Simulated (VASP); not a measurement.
# TbHg (P1) in VASP: single point with r2SCAN

Aim: the single point of TbHg with r2SCAN.

All numbers are computed with VASP 6.6.1; they aren't measurements. Logs are shortened: lines on timing, memory, paths and dates and some standing lists are left out, and cuts for length are marked.

### Step 1. The cell of the first run

The typed cell holds 2 atoms: a = 3.752 Å, b = 3.809 Å, c = 3.714 Å, α = 90.83°, β = 90.95°, γ = 88.38°.

### Step 2. Single point, r2SCAN

POSCAR reads:

```
TbHg
1.0
    3.7518720000      0.0532460000     -0.0307850000
    0.0532460000      3.8088260000     -0.0269560000
   -0.0307850000     -0.0269560000      3.7135260000
Tb Hg
1 1
Direct
    0.0054540000      0.9868550000      0.0261010000
    0.5401800000      0.4862250000      0.4466160000
```

INCAR.step1 reads:

```
PREC     = Accurate       # precision mode
ENCUT    = 800            # plane-wave cutoff, eV
ISMEAR   = -1             # smearing method
SIGMA    = 0.0787         # smearing width, eV
LREAL    = F              # projectors in reciprocal space
LASPH    = T              # aspherical terms in the spheres
NELM     = 200            # most SCF steps
NBANDS   = 22             # bands
GGA      = PE             # functional
ALGO     = Normal         # electronic algorithm
EDIFF    = 1E-5           # SCF threshold, eV
LWAVE    = T              # write WAVECAR
LCHARG   = F              # write CHGCAR
GGA_COMPAT= F            
LMAXMIX  = 6              # l up to which the mixer works
```

INCAR.step2 reads:

```
PREC     = Accurate       # precision mode
ENCUT    = 800            # plane-wave cutoff, eV
EDIFF    = 1E-6           # SCF threshold, eV
ISMEAR   = -1             # smearing method
SIGMA    = 0.0787         # smearing width, eV
LREAL    = F              # projectors in reciprocal space
LASPH    = T              # aspherical terms in the spheres
NELM     = 200            # most SCF steps
ALGO     = Normal         # electronic algorithm
ISIF     = 2              # what is computed and relaxed
LWAVE    = F              # write WAVECAR
LCHARG   = F              # write CHGCAR
METAGGA  = R2SCAN         # meta-GGA
LMIXTAU  = T            
NBANDS   = 22             # bands
ISTART   = 1            
GGA_COMPAT= F            
LMAXMIX  = 6              # l up to which the mixer works
```

KPOINTS reads:

```
Automatic mesh
0
Gamma
  5 5 5
  0.5 0.5 0
```

Potentials or basis: VASP PAW PBE potentials, release 64 (Tb, Hg).

Run with:

```sh
$ cat potpaw_PBE.64/Tb/POTCAR potpaw_PBE.64/Hg/POTCAR > POTCAR
$ cp INCAR.step1 INCAR
$ mpirun -np 1 vasp_std > vasp.out
$ cp INCAR.step2 INCAR
$ mpirun -np 1 vasp_std > vasp.out
```

OUTCAR:

```text
PREC = Accurate
   ENCUT = 800
   EDIFF = 1E-6
   ISMEAR = -1
   LREAL = F
   LASPH = T
   NELM = 200
   ISIF = 2
   METAGGA = R2SCAN
   ISTART = 1

 ion  position               nearest neighbor table
   1  0.005  0.987  0.026-   2 2.99   2 3.08   2 3.14   2 3.18   2 3.33   2 3.36   2 3.48   2 3.57

   2  0.540  0.486  0.447-   1 2.99   1 3.08   1 3.14   1 3.18   1 3.33   1 3.36   1 3.48   1 3.57

  LATTYP: Found a triclinic cell.
 ALAT       =     3.7523760948
 B/A-ratio  =     1.4449455341
 C/A-ratio  =     1.7194762232
 COS(alpha) =     0.0001508827
 COS(beta)  =     0.5744620165
 COS(gamma) =     0.7118956115

  Lattice vectors:

 A1 = (  -3.7518720000,  -0.0532460000,   0.0307850000)
 A2 = (  -3.8051180000,  -3.8620720000,   0.0577410000)
 A3 = (  -3.7294110000,   3.7286240000,   3.7173550000)

Analysis of symmetry for initial positions (statically):
=====================================================================
 Subroutine PRICEL returns:
 Original cell was already a primitive cell.

 Routine SETGRP: Setting up the symmetry group for a
 triclinic supercell.

 Subroutine GETGRP returns: Found  1 space group operations
 (whereof  1 operations were pure point group operations)
 out of a pool of  2 trial point group operations.

The static configuration has the point symmetry C_1 .

Analysis of symmetry for dynamics (positions and initial velocities):
=====================================================================
 Subroutine PRICEL returns:
 Original cell was already a primitive cell.

 Routine SETGRP: Setting up the symmetry group for a
 triclinic supercell.

 Subroutine GETGRP returns: Found  1 space group operations
 (whereof  1 operations were pure point group operations)
 out of a pool of  2 trial point group operations.

The dynamic configuration has the point symmetry C_1 .

 Subroutine INISYM returns: Found  1 space group operations
 (whereof  1 operations are pure point group operations),
 and found     1 'primitive' translations

----------------------------------------------------------------------------------------

                                     Primitive cell

  volume of cell :      53.0504

  direct lattice vectors                    reciprocal lattice vectors
     3.751872000  0.053246000 -0.030785000     0.266604201 -0.003711579  0.002183198
     0.053246000  3.808826000 -0.026956000    -0.003711579  0.262613252  0.001875506
    -0.030785000 -0.026956000  3.713526000     0.002183198  0.001875506  0.269317561

  length of vectors
     3.752376095  3.809293538  3.713751431     0.266638973  0.262646176  0.269332940

  position of ions in fractional coordinates (direct lattice)
     0.005454000  0.986855000  0.026101000
     0.540180000  0.486225000  0.446616000

  ion indices of the primitive-cell ions
   primitive index   ion index
                 1           1
                 2           2

----------------------------------------------------------------------------------------

 KPOINTS: Automatic mesh

Automatic generation of k-mesh.
 Grid dimensions read from file:
 generate k-points for:    5    5    5

 Generating k-lattice:

  Cartesian coordinates                     Fractional coordinates (reciprocal lattice)
     0.053320840 -0.000742316  0.000436640     0.200000000  0.000000000  0.000000000
    -0.000742316  0.052522650  0.000375101     0.000000000  0.200000000 -0.000000000
     0.000436640  0.000375101  0.053863512    -0.000000000 -0.000000000  0.200000000

  Length of vectors
     0.053327795  0.052529235  0.053866588

  Shift w.r.t. Gamma in fractional coordinates (k-lattice)
     0.500000000  0.500000000  0.000000000

 Subroutine IBZKPT returns following result:
 ===========================================

 Found     63 irreducible k-points:

 Following reciprocal coordinates:
            Coordinates               Weight
  0.100000  0.100000  0.000000      2.000000
  0.300000  0.100000  0.000000      2.000000
  0.500000  0.100000 -0.000000      2.000000
 -0.300000  0.100000  0.000000      2.000000
 -0.100000  0.100000 -0.000000      2.000000
  0.100000  0.300000  0.000000      2.000000
[... 16 lines left out ...]
 -0.100000  0.300000  0.200000      2.000000
  0.100000  0.500000  0.200000      2.000000
 [... further k-points ...]
   k-points           NKPTS =     63   k-points in BZ     NKDIM =     63   number of bands    NBANDS=     22
   number of dos      NEDOS =    301   number of ions     NIONS =      2
   total plane-waves  NPLWV =  46656
   dimension x,y,z NGX =    36 NGY =   36 NGZ =   36
   dimension x,y,z NGXF=    72 NGYF=   72 NGZF=   72
   ions per type =               1   1
   NGX,Y,Z   is equivalent  to a cutoff of  15.95, 15.71, 16.12 a.u.
   NGXF,Y,Z  is equivalent  to a cutoff of  31.90, 31.42, 32.23 a.u.
 SYSTEM =  unknown system
   PREC   = accura    normal or accurate (medium, high low for compatibility)
   ISTART =      1    job   : 0-new  1-cont  2-samecut
   ICHARG =      0    charge: 1-file 2-atom 10-const
   ISPIN  =      1    spin polarized calculation?
   LNONCOLLINEAR =      F non collinear calculations
   LSORBIT =      F    spin-orbit coupling
   LASPH  =      T    aspherical Exc in radial PAW
   ENCUT  =  800.0 eV  58.80 Ry    7.67 a.u.   8.65  8.79  8.56*2*pi/ulx,y,z
   NELM   =    200;   NELMIN=  2; NELMDL=  0     # of ELM steps
   EDIFF  = 0.1E-05   stopping-criterion for ELM
   LREAL  =      F    real-space projection
   EDIFFG = 0.1E-04   stopping-criterion for IOM
   NSW    =      0    number of steps for IOM
   IBRION =     -1    ionic relax: 0-MD 1-quasi-New 2-CG
   NFREE  =      0    steps in history (QN), initial steepest desc. (CG)
   ISIF   =      2    stress and relaxation
   ISYM   =      2    0-nonsym 1-usesym 2-fastsym
   POTIM  = 0.5000    time-step for ionic-motion
   TEBEG  =    0.0;   TEEND  =   0.0 temperature during run
   PSTRESS=    0.0 pullay stress
   NELECT =      31.0000    total number of electrons
   NUPDOWN=      -1.0000    fix difference up-down
   EMIN   =  10.00;   EMAX   =-10.00  energy-range for DOS
   EFERMI =   0.00;   METHOD = LEGACY
   ISMEAR =    -1;   SIGMA  =   0.08  broadening in eV -4-tet -1-fermi 0-gaus
   EFERMI_NEDOS =   21; number of points for ismear=-14 and -15
   IALGO  =     38    algorithm
   IMIX   =      4    mixing-type and parameters
     AMIX     =   0.40;   BMIX     =  1.00
     AMIX_MAG =   1.60;   BMIX_MAG =  1.00
  volume/ion in A,a.u.               =      26.53       179.00
  Fermi-wavevector in a.u.,A,eV,Ry     =   1.368672  2.586415 25.487281  1.873262
  Thomas-Fermi vector in A             =   2.494615
   LORBIT       =      0    0 simple, 1 ext, 2 COOP (PROOUT), +10 PAW based schemes
   METAGGA = R2SCAN    functional components
   LHFCALC =     F    Hartree Fock is set to
   AEXX    =    0.0000 exact exchange contribution
   IVDW    =     0    specifies the selected vdW correction
   LEPSILON=     F    determine dielectric tensor
   LRPA    =     F    only Hartree local field effects (RPA)
 non-spin polarized calculation
  energy-cutoff  :      800.00
  volume of cell :       53.05
 maximum number of plane-waves:      2742
 NGX is ok and might be reduce to    36
   NGX = 17   NGY = 17   NGZ = 17

 number of electron      30.9999998 magnetization

 Free energy of the ion-electron system (eV)
  ---------------------------------------------------
  ext. energy  EPLUGINS =         0.00000000
  ---------------------------------------------------
  free energy    TOTEN  =       -83.50159927 eV

  energy without entropy =      -83.40384158  energy(sigma->0) =      -83.45272043

 E-fermi :   3.2761     XC(G=0): -11.3492

 val. band max:        3.2685151828   @ k =   0.3000   0.5000   0.0000
 cond. band min:       3.3057990219   @ k =   0.5000   0.5000   0.4000
 fundamental gap:      0.0372838391
 Fermi energy:         3.2761238469

 k-point     1 :       0.1000    0.1000    0.0000
  band No.  band energies     occupation
      1     -42.5296      2.00000
      2     -19.0490      2.00000
      3     -19.0351      2.00000
      4     -18.9933      2.00000
      5      -4.7565      2.00000
      6      -4.7318      2.00000
[... 14 lines left out ...]
     21       7.4328      0.00000
     22       7.9136      0.00000

 k-point     2 :       0.3000    0.1000    0.0000
  band No.  band energies     occupation
      1     -42.5223      2.00000
      2     -19.2042      2.00000
      3     -19.0345      2.00000
      4     -18.9805      2.00000
      5      -4.7110      2.00000
      6      -4.4962      2.00000
[... 14 lines left out ...]
     21       6.2128      0.00000
     22       7.9786      0.00000

 k-point     3 :       0.5000    0.1000   -0.0000
  band No.  band energies     occupation
      1     -42.5177      2.00000
      2     -19.3061      2.00000
      3     -19.0270      2.00000
      4     -18.9724      2.00000
      5      -4.6800      2.00000
      6      -4.4375      2.00000
[... 14 lines left out ...]
     21       5.6047      0.00000
     22       8.1937      0.00000

 k-point     4 :      -0.3000    0.1000    0.0000
  band No.  band energies     occupation
      1     -42.5222      2.00000
      2     -19.2065      2.00000
      3     -19.0355      2.00000
      4     -18.9808      2.00000
      5      -4.7076      2.00000
      6      -4.5026      2.00000
[... 14 lines left out ...]
     21       6.1465      0.00000
     22       7.9986      0.00000

 k-point     5 :      -0.1000    0.1000   -0.0000
  band No.  band energies     occupation
      1     -42.5296      2.00000
      2     -19.0550      2.00000
      3     -19.0312      2.00000
      4     -18.9935      2.00000
      5      -4.7548      2.00000
      6      -4.7316      2.00000
[... 417 lines left out ...]
 k-point    22 :      -0.3000    0.3000    0.2000
  band No.  band energies     occupation
      1     -42.5115      2.00000
      2     -19.1757      2.00000
      3     -19.1559      2.00000
      4     -19.0713      2.00000
      5      -4.5785      2.00000
      6      -4.4453      2.00000
[... 14 lines left out ...]
     21       5.9218      0.00000
     22       6.7238      0.00000

 k-point    23 :      -0.1000    0.3000    0.2000
  band No.  band energies     occupation
      1     -42.5185      2.00000
      2     -19.1850      2.00000
      3     -19.0903      2.00000
      4     -19.0120      2.00000
      5      -4.6154      2.00000
      6      -4.4819      2.00000
[... 14 lines left out ...]
     21       5.7986      0.00000
     22       7.2548      0.00000

 k-point    24 :       0.1000    0.5000    0.2000
  band No.  band energies     occupation
      1     -42.5149      2.00000
      2     -19.2683      2.00000
      3     -19.0804      2.00000
      4     -19.0048      2.00000
      5      -4.5987      2.00000
      6      -4.5471      2.00000
[... 14 lines left out ...]
     21       5.9697      0.00000
     22       7.6592      0.00000

 [... further k-points ...]

------------------------ aborting loop because EDIFF is reached ----------------------------------------

  FORCE on cell =-STRESS in cart. coord.  units (eV):
  Direction    XX          YY          ZZ          XY          YZ          ZX
  --------------------------------------------------------------------------------------
  -------------------------------------------------------------------------------------
  Total        0.5607148      0.4096047     -0.3377199     -0.4111571      0.2162272     -0.2046943
  in kB       16.9341840     12.3704981    -10.1995016    -12.4173836      6.5302922     -6.1819856
  external PRESSURE =       6.3683935 kB  Pullay stress =       0.0000000 kB

 VOLUME and BASIS-vectors are now :
 -----------------------------------------------------------------------------
  energy-cutoff  :      800.00
  volume of cell :       53.05
      direct lattice vectors                 reciprocal lattice vectors
     3.751872000  0.053246000 -0.030785000     0.266604201 -0.003711579  0.002183198
     0.053246000  3.808826000 -0.026956000    -0.003711579  0.262613252  0.001875506
    -0.030785000 -0.026956000  3.713526000     0.002183198  0.001875506  0.269317561

 POSITION                                       TOTAL-FORCE (eV/Angst)
 -----------------------------------------------------------------------------------
      0.07221      3.75835      0.07016         0.332394     -0.102924     -0.742855
      2.03883      1.86867      1.62878        -0.332394      0.102924      0.742855
 -----------------------------------------------------------------------------------
    total drift:                               -0.000202      0.000199      0.000890

  FREE ENERGIE OF THE ION-ELECTRON SYSTEM (eV)
  ---------------------------------------------------
  free  energy   TOTEN  =       -83.5015992737 eV

  energy  without entropy=      -83.4038415810  energy(sigma->0) =      -83.45272043
```

Wall time 14 min (1 thread of Intel Xeon (Emerald Rapids), shared host); peak memory 0.36 GiB.

What came out:

```
Free energy            : -83.5016 eV
Pressure               : 0.6 GPa
Largest force          : 0.820 eV/Å
Band gap on the k mesh : zero (an odd number of electrons rules out a gap without spin polarisation)
```

Forces on the atoms (eV/Å):
```
Tb   0.332 -0.103 -0.743
Hg  -0.332  0.103  0.743
```

Stress tensor (GPa, compression positive):
```
 1.69 -1.24 -0.62
-1.24  1.24  0.65
-0.62  0.65 -1.02
```

Caveat: the PAW data sets were made with another functional, which shifts forces and pressure a little; spin-orbit coupling is left out, which moves the levels of the heavy elements; semilocal functionals describe open f shells poorly, which spoils levels, moments and volumes. Spin polarisation is off, so any magnetic state and its effect on volume and gap are missing.

The gap in the log of VASP goes by the Fermi energy; the results here count the filled bands.